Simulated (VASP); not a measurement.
# CeBi2I3 in VASP: single point with PBE

Aim: the single point of CeBi2I3 with PBE.

Everything below comes from runs of VASP 6.6.1. Logs are shortened: lines on timing, memory, paths and dates and some standing lists are left out, and cuts for length are marked.

### Step 1. The crystal as given

The cell holds a amorphous, 6 atoms: a = 6.060 Å, b = 6.693 Å, c = 6.916 Å, α = 99.32°, β = 84.99°, γ = 88.42°.

The cell was built by a generator and needn't be a form met in nature.

### Step 2. Single point, PBE

INCAR

```
SYSTEM = CeBi2I3
ALGO = Fast ; EDIFF = 1E-6
ENCUT = 520 ; GGA = PE
ISIF = 2 ; ISMEAR = -1
LASPH = .True. ; LCHARG = .False.
LREAL = .False. ; LWAVE = .False.
NBANDS = 40 ; NELM = 100
PREC = Accurate ; SIGMA = 0.1
```

KPOINTS

```
Automatic mesh
0
Gamma
  3 3 3
  0 0.5 0.5
```

POSCAR

```
CeBi2I3
1.0
    5.9837150000      0.9511360000      0.1040960000
   -0.8345660000      6.5474000000     -1.1103700000
    0.4781670000      0.0865420000      6.8991280000
I Ce Bi
3 1 2
Direct
    0.5754790000      0.4943640000      0.7422470000
    0.0361420000      0.1725330000      0.7710370000
    0.0843140000      0.6405430000      0.5933700000
    0.5828990000      0.9489700000      0.4512970000
    0.1219610000      0.8252210000      0.0877100000
    0.3322330000      0.3490670000      0.1661920000
```

Potentials or basis: VASP PAW PBE potentials, release 64 (I, Ce, Bi_d).

Run with:

```
$ cat potpaw_PBE.64/I/POTCAR potpaw_PBE.64/Ce/POTCAR potpaw_PBE.64/Bi_d/POTCAR > POTCAR
$ mpirun -np 1 vasp_std > vasp.out
```

OUTCAR:

```text
SYSTEM = CeBi2I3
   EDIFF = 1E-6
   ENCUT = 520
   GGA = PE
   ISIF = 2
   ISMEAR = -1
   LASPH = .True.
   LREAL = .False.
   NELM = 100
   PREC = Accurate

 ion  position               nearest neighbor table
   1  0.575  0.494  0.742-   3 3.39   3 3.40   6 3.46   2 3.52
   2  0.036  0.173  0.771-   6 3.47   5 3.50   1 3.52   3 3.56
   3  0.084  0.641  0.593-   1 3.39   1 3.40   6 3.46   5 3.47   2 3.56
   4  0.583  0.949  0.451-
   5  0.122  0.825  0.088-   3 3.47   2 3.50   6 3.54   6 3.74
   6  0.332  0.349  0.166-   1 3.46   3 3.46   2 3.47   5 3.54   5 3.74

  LATTYP: Found a triclinic cell.
 ALAT       =     6.9162200918
 B/A-ratio  =     1.4999392780
 C/A-ratio  =     1.4802182086
 COS(alpha) =     0.0046383733
 COS(beta)  =     0.5180344241
 COS(gamma) =     0.7711285650

  Lattice vectors:

 A1 = (  -0.4781670000,  -0.0865420000,  -6.8991280000)
 A2 = (  -1.3127330000,   6.4608580000,  -8.0094980000)
 A3 = (   6.3401140000,  -5.6828060000,  -5.6846620000)

Analysis of symmetry for initial positions (statically):
=====================================================================
 Subroutine PRICEL returns:
 Original cell was already a primitive cell.

 Routine SETGRP: Setting up the symmetry group for a
 triclinic supercell.

 Subroutine GETGRP returns: Found  1 space group operations
 (whereof  1 operations were pure point group operations)
 out of a pool of  2 trial point group operations.

The static configuration has the point symmetry C_1 .

Analysis of symmetry for dynamics (positions and initial velocities):
=====================================================================
 Subroutine PRICEL returns:
 Original cell was already a primitive cell.

 Routine SETGRP: Setting up the symmetry group for a
 triclinic supercell.

 Subroutine GETGRP returns: Found  1 space group operations
 (whereof  1 operations were pure point group operations)
 out of a pool of  2 trial point group operations.

The dynamic configuration has the point symmetry C_1 .

 Subroutine INISYM returns: Found  1 space group operations
 (whereof  1 operations are pure point group operations),
 and found     1 'primitive' translations

----------------------------------------------------------------------------------------

                                     Primitive cell

  volume of cell :     275.5055

  direct lattice vectors                    reciprocal lattice vectors
     5.983715000  0.951136000  0.104096000     0.164306863  0.018971800 -0.011625814
    -0.834566000  6.547400000 -1.110370000    -0.023785370  0.149661769 -0.000228819
     0.478167000  0.086542000  6.899128000    -0.006307210  0.023800841  0.145084441

  length of vectors
     6.059731089  6.693120999  6.916220092     0.165806616  0.151540230  0.147158948

  position of ions in fractional coordinates (direct lattice)
     0.575479000  0.494364000  0.742247000
     0.036142000  0.172533000  0.771037000
     0.084314000  0.640543000  0.593370000
     0.582899000  0.948970000  0.451297000
     0.121961000  0.825221000  0.087710000
     0.332233000  0.349067000  0.166192000

  ion indices of the primitive-cell ions
   primitive index   ion index
                 1           1
                 2           2
                 3           3
                 4           4
                 5           5
                 6           6

----------------------------------------------------------------------------------------

 KPOINTS: Automatic mesh

Automatic generation of k-mesh.
 Grid dimensions read from file:
 generate k-points for:    3    3    3

 Generating k-lattice:

  Cartesian coordinates                     Fractional coordinates (reciprocal lattice)
     0.054768954  0.006323933 -0.003875271     0.333333333 -0.000000000 -0.000000000
    -0.007928457  0.049887256 -0.000076273    -0.000000000  0.333333333 -0.000000000
    -0.002102403  0.007933614  0.048361480     0.000000000 -0.000000000  0.333333333

  Length of vectors
     0.055268872  0.050513410  0.049052983

  Shift w.r.t. Gamma in fractional coordinates (k-lattice)
     0.000000000  0.500000000  0.500000000

 Subroutine IBZKPT returns following result:
 ===========================================

 Found     14 irreducible k-points:

 Following reciprocal coordinates:
            Coordinates               Weight
  0.000000  0.166667  0.166667      2.000000
  0.333333  0.166667  0.166667      2.000000
 -0.333333  0.166667  0.166667      2.000000
  0.000000  0.500000  0.166667      2.000000
  0.333333  0.500000  0.166667      2.000000
 -0.333333  0.500000  0.166667      2.000000
  0.000000 -0.166667  0.166667      2.000000
  0.333333 -0.166667  0.166667      2.000000
 -0.333333 -0.166667  0.166667      2.000000
  0.000000  0.166667  0.500000      2.000000
  0.333333  0.166667  0.500000      2.000000
 -0.333333  0.166667  0.500000      2.000000
  0.000000  0.500000  0.500000      1.000000
  0.333333  0.500000  0.500000      2.000000
   k-points           NKPTS =     14   k-points in BZ     NKDIM =     14   number of bands    NBANDS=     40
   number of dos      NEDOS =    301   number of ions     NIONS =      6
   total plane-waves  NPLWV = 129600
   dimension x,y,z NGX =    48 NGY =   50 NGZ =   54
   dimension x,y,z NGXF=    96 NGYF=  100 NGZF=  108
   ions per type =               3   1   2
   NGX,Y,Z   is equivalent  to a cutoff of  13.17, 12.42, 12.98 a.u.
   NGXF,Y,Z  is equivalent  to a cutoff of  26.34, 24.84, 25.96 a.u.
 SYSTEM =  CeBi2I3
   PREC   = accura    normal or accurate (medium, high low for compatibility)
   ISTART =      0    job   : 0-new  1-cont  2-samecut
   ICHARG =      2    charge: 1-file 2-atom 10-const
   ISPIN  =      1    spin polarized calculation?
   LNONCOLLINEAR =      F non collinear calculations
   LSORBIT =      F    spin-orbit coupling
   LASPH  =      T    aspherical Exc in radial PAW
   ENCUT  =  520.0 eV  38.22 Ry    6.18 a.u.  11.27 12.44 12.86*2*pi/ulx,y,z
   NELM   =    100;   NELMIN=  2; NELMDL= -5     # of ELM steps
   EDIFF  = 0.1E-05   stopping-criterion for ELM
   LREAL  =      F    real-space projection
   EDIFFG = 0.1E-04   stopping-criterion for IOM
   NSW    =      0    number of steps for IOM
   IBRION =     -1    ionic relax: 0-MD 1-quasi-New 2-CG
   NFREE  =      0    steps in history (QN), initial steepest desc. (CG)
   ISIF   =      2    stress and relaxation
   ISYM   =      2    0-nonsym 1-usesym 2-fastsym
   POTIM  = 0.5000    time-step for ionic-motion
   TEBEG  =    0.0;   TEEND  =   0.0 temperature during run
   PSTRESS=    0.0 pullay stress
   NELECT =      63.0000    total number of electrons
   NUPDOWN=      -1.0000    fix difference up-down
   EMIN   =  10.00;   EMAX   =-10.00  energy-range for DOS
   EFERMI =   0.00;   METHOD = LEGACY
   ISMEAR =    -1;   SIGMA  =   0.10  broadening in eV -4-tet -1-fermi 0-gaus
   EFERMI_NEDOS =   21; number of points for ismear=-14 and -15
   IALGO  =     68    algorithm
   IMIX   =      4    mixing-type and parameters
     AMIX     =   0.40;   BMIX     =  1.00
     AMIX_MAG =   1.60;   BMIX_MAG =  1.00
  volume/ion in A,a.u.               =      45.92       309.87
  Fermi-wavevector in a.u.,A,eV,Ry     =   1.001102  1.891808 13.635825  1.002205
  Thomas-Fermi vector in A             =   2.133502
   LORBIT       =      0    0 simple, 1 ext, 2 COOP (PROOUT), +10 PAW based schemes
   GGA     = PE    functional components
   LHFCALC =     F    Hartree Fock is set to
   AEXX    =    0.0000 exact exchange contribution
   IVDW    =     0    specifies the selected vdW correction
   LEPSILON=     F    determine dielectric tensor
   LRPA    =     F    only Hartree local field effects (RPA)
 non-spin polarized calculation
 RMM-DIIS sequential band-by-band and
  energy-cutoff  :      520.00
  volume of cell :      275.51
 maximum number of plane-waves:      7436
 NGX is ok and might be reduce to    48
   NGX = 23   NGY = 25   NGZ = 25

 number of electron      63.0000001 magnetization

 Free energy of the ion-electron system (eV)
  ---------------------------------------------------
  ext. energy  EPLUGINS =         0.00000000
  ---------------------------------------------------
  free energy    TOTEN  =       -17.95055907 eV

  energy without entropy =      -17.46720747  energy(sigma->0) =      -17.70888327

 E-fermi :   3.7739     XC(G=0):  -8.0824

 val. band max:        3.7189838636   @ k =   0.0000   0.5000   0.5000
 cond. band min:       3.8160431896   @ k =  -0.3333   0.1667   0.5000
 fundamental gap:      0.0970593261
 Fermi energy:         3.7738788027

 k-point     1 :       0.0000    0.1667    0.1667
  band No.  band energies     occupation
      1     -31.8841      2.00000
      2     -19.2607      2.00000
      3     -19.2428      2.00000
      4     -19.1581      2.00000
      5     -19.0545      2.00000
      6     -19.0395      2.00000
[... 32 lines left out ...]
     39       4.2255      0.02162
     40       4.5341      0.00100

 k-point     2 :       0.3333    0.1667    0.1667
  band No.  band energies     occupation
      1     -31.8841      2.00000
      2     -19.2607      2.00000
      3     -19.2428      2.00000
      4     -19.1581      2.00000
      5     -19.0545      2.00000
      6     -19.0395      2.00000
[... 32 lines left out ...]
     39       4.1590      0.04162
     40       4.7766      0.00009

 k-point     3 :      -0.3333    0.1667    0.1667
  band No.  band energies     occupation
      1     -31.8841      2.00000
      2     -19.2607      2.00000
      3     -19.2428      2.00000
      4     -19.1581      2.00000
      5     -19.0545      2.00000
      6     -19.0395      2.00000
[... 423 lines left out ...]
  band No.  band energies     occupation
      1     -31.8841      2.00000
      2     -19.2604      2.00000
      3     -19.2427      2.00000
      4     -19.1581      2.00000
      5     -19.0563      2.00000
      6     -19.0422      2.00000
[... 32 lines left out ...]
     39       4.2394      0.01885
     40       4.3449      0.00660

 k-point    14 :       0.3333    0.5000    0.5000
  band No.  band energies     occupation
      1     -31.8840      2.00000
      2     -19.2604      2.00000
      3     -19.2427      2.00000
      4     -19.1581      2.00000
      5     -19.0563      2.00000
      6     -19.0422      2.00000
[... 32 lines left out ...]
     39       4.3797      0.00466
     40       4.5635      0.00074

------------------------ aborting loop because EDIFF is reached ----------------------------------------

  FORCE on cell =-STRESS in cart. coord.  units (eV):
  Direction    XX          YY          ZZ          XY          YZ          ZX
  --------------------------------------------------------------------------------------
  -------------------------------------------------------------------------------------
  Total       -2.8899275     -6.2148400     -6.1126824      0.2795453      0.9493994      0.0014742
  in kB      -16.8061122    -36.1418405    -35.5477518      1.6256703      5.5211465      0.0085733
  external PRESSURE =     -29.4985681 kB  Pullay stress =       0.0000000 kB

 VOLUME and BASIS-vectors are now :
 -----------------------------------------------------------------------------
  energy-cutoff  :      520.00
  volume of cell :      275.51
      direct lattice vectors                 reciprocal lattice vectors
     5.983715000  0.951136000  0.104096000     0.164306863  0.018971800 -0.011625814
    -0.834566000  6.547400000 -1.110370000    -0.023785370  0.149661769 -0.000228819
     0.478167000  0.086542000  6.899128000    -0.006307210  0.023800841  0.145084441

 POSITION                                       TOTAL-FORCE (eV/Angst)
 -----------------------------------------------------------------------------------
      3.38584      3.84839      4.63184        -0.001309     -0.479887      0.194901
      0.44096      1.23075      5.13167         0.366205     -0.687343      0.152313
      0.25367      4.32544      3.39127         0.128479      0.533968     -1.619507
      2.91172      6.80676      2.12053        -0.136251      0.042186      0.325006
      0.08302      5.52664     -0.29848        -0.024669      0.295980      0.672788
      1.77614      2.61586      0.79357        -0.332455      0.295096      0.274499
 -----------------------------------------------------------------------------------
    total drift:                                0.000000      0.000186     -0.000572

  FREE ENERGIE OF THE ION-ELECTRON SYSTEM (eV)
  ---------------------------------------------------
  free  energy   TOTEN  =       -17.9505590732 eV

  energy  without entropy=      -17.4672074748  energy(sigma->0) =      -17.70888327
```

Wall time 10 min (1 thread of Intel Xeon Platinum 8259CL at 2.50GHz (Skylake/Cascade Lake), shared host); peak memory 0.45 GiB.

Results:

```yaml
Free_energy: -17.9506 eV
Pressure: -2.9 GPa
Largest_force: 1.710 eV/Å
Band_gap_on_the_k_mesh: none (metal or under the smearing width)
```

Forces in eV/Å, atoms in the order of the input:
```
I   -0.001 -0.480  0.195
I    0.366 -0.687  0.152
I    0.128  0.534 -1.620
Ce  -0.136  0.042  0.325
Bi  -0.025  0.296  0.673
Bi  -0.332  0.295  0.274
```

Caveat: spin-orbit coupling is left out, which moves the levels of the heavy elements; an odd number of electrons without spin polarisation forces a metal; a magnetic or distorted state may lie lower; the run has no spin polarisation; without U or exact exchange the f levels are misplaced, which can close gaps and shift moments and volumes. Spin polarisation is off, so any magnetic state and its effect on volume and gap are missing.
